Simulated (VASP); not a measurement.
Crystal: TbO.

```
Tb O
1.0
     2.78384    0.00000    0.00000
     0.00000    2.78384    0.00000
     0.00000    0.00000    5.56768
Tb O
2 2
Direct
  0.00000 0.00000 0.00000
  0.00000 0.00000 0.50000
  0.50000 0.50000 0.25000
  0.50000 0.50000 0.75000
```

The cell comes from a database or a generator and needn't be the stable form of this composition.

Base run:

```yaml
Program: VASP 6.6.1
Functional: r2SCAN
Potentials_or_basis: VASP PAW PBE potentials, release 64 (Tb, O)
Cutoff: 520 eV
k_mesh: 7 × 7 × 4
Occupations: gaussian, width 0.05 eV
Spin: collinear spin, antiferromagnetic start
Starting_moments: "[6.0, -6.0, 0.0, 0.0] μB"
```

Its results: band gap on the k mesh none (metal or under the smearing width); pressure 44.6 GPa; net moment 0.00 μB per cell; site moments Tb +5.55, -5.55; O +0.00 μB.

Task: The run is repeated on the same cell with these changes: functional from r2SCAN to PBEsol; hubbard terms from none to Tb f U = 3 eV. What comes out?

Result: Band gap on the k mesh none (metal or under the smearing width); pressure 39.1 GPa; net moment 0.00 μB per cell; site moments Tb +5.49, -5.49; O +0.00 μB.

Several settings changed at once, so the effect can't be laid on one alone.

Caveats: the magnetic or orbital state may not be the lowest; the pressure on the cell as given is tens of GPa; the PAW data sets were made with another functional, which shifts forces and pressure a little; spin-orbit coupling is left out, which moves the levels of the heavy elements; without U or exact exchange the f levels are misplaced, which can close gaps and shift moments and volumes (some runs).

Not every run made on this cell is shown here.

Wall time of the runs with 4 atoms in the input: PBEsol+U single point, 3.5 min; r2SCAN single point, 6.5 min. They ran on one MPI rank of Intel Xeon 6975P-C (Granite Rapids). Launch command: `mpirun -np 1 vasp_std > vasp.out`. This isn't a like-for-like benchmark. The hosts were shared with other jobs, which can slow a run.
